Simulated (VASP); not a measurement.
A convergence study with VASP on Os (hcp): a few settings are varied, all else stays as given below, so the limit is that of these other settings. The cell's lengths are 1 % over those of the tabulated start and one atom is moved, so it is off equilibrium.

```
CELL_PARAMETERS angstrom
      1.37865    -2.38789     0.00000
      1.37865     2.38789     0.00000
      0.00000     0.00000     4.36320
ATOMIC_POSITIONS crystal
  Os 0.33333 0.66667 0.25000
  Os 0.68864 0.35531 0.75000
```

Calculation: PBE GGA, VASP's PBE PAW potentials (set 64) (plane waves; VASP). The last row used: ADDGRID = .TRUE., 500 eV cut-off, 17×17×10 Γ-centred mesh, first-order Methfessel-Paxton smearing of 0.10 eV, potentials Os.

```tsv
setting	E (eV/atom)	pressure (GPa)	largest force (eV/Å)	plane waves
ADDGRID = unset, ENCUT = 200, PREC = Low	-11.1962	-21.50	0.539	194
ADDGRID = unset, ENCUT = 200, PREC = Normal	-11.1958	-21.48	0.540	194
ADDGRID = .TRUE., ENCUT = 200, PREC = Normal	-11.1958	-21.48	0.540	194
ADDGRID = unset, ENCUT = 200, PREC = Accurate	-11.1943	-21.55	0.540	194
ADDGRID = .TRUE., ENCUT = 200, PREC = Accurate	-11.1943	-21.55	0.540	194
ADDGRID = unset, ENCUT = 300, PREC = Low	-11.2296	-4.22	0.557	350
ADDGRID = unset, ENCUT = 300, PREC = Normal	-11.2293	-4.20	0.558	350
ADDGRID = .TRUE., ENCUT = 300, PREC = Normal	-11.2293	-4.20	0.558	350
ADDGRID = unset, ENCUT = 300, PREC = Accurate	-11.2293	-4.20	0.558	350
ADDGRID = .TRUE., ENCUT = 300, PREC = Accurate	-11.2293	-4.20	0.558	350
ADDGRID = unset, ENCUT = 400, PREC = Low	(withheld)	(withheld)	(withheld)	540
ADDGRID = unset, ENCUT = 400, PREC = Normal	-11.2376	-2.49	0.562	540
ADDGRID = .TRUE., ENCUT = 400, PREC = Normal	-11.2376	-2.49	0.562	540
ADDGRID = unset, ENCUT = 400, PREC = Accurate	-11.2376	-2.49	0.562	540
ADDGRID = .TRUE., ENCUT = 400, PREC = Accurate	-11.2376	-2.49	0.562	540
ADDGRID = unset, ENCUT = 500, PREC = Low	(withheld)	(withheld)	0.562	748
ADDGRID = unset, ENCUT = 500, PREC = Normal	-11.2382	-2.46	0.562	748
ADDGRID = .TRUE., ENCUT = 500, PREC = Normal	-11.2382	-2.46	0.562	748
ADDGRID = unset, ENCUT = 500, PREC = Accurate	-11.2382	-2.46	0.562	748
ADDGRID = .TRUE., ENCUT = 500, PREC = Accurate	-11.2382	-2.46	0.562	748
```

Question: Some entries are withheld; supply them.

Answer: 
- ADDGRID = unset, ENCUT = 500, PREC = Low, E (eV/atom): -11.2383
- ADDGRID = unset, ENCUT = 500, PREC = Low, pressure (GPa): -2.45
- ADDGRID = unset, ENCUT = 400, PREC = Low, E (eV/atom): -11.2377
- ADDGRID = unset, ENCUT = 400, PREC = Low, pressure (GPa): -2.48
- ADDGRID = unset, ENCUT = 400, PREC = Low, largest force (eV/Å): 0.563

Left out are rungs that failed or repeat a setting and relaxations that didn't move; long series are thinned to 24 rows.

The compound is Os in the hcp structure. The cell was not relaxed at this level, it is distorted from the ideal structure.
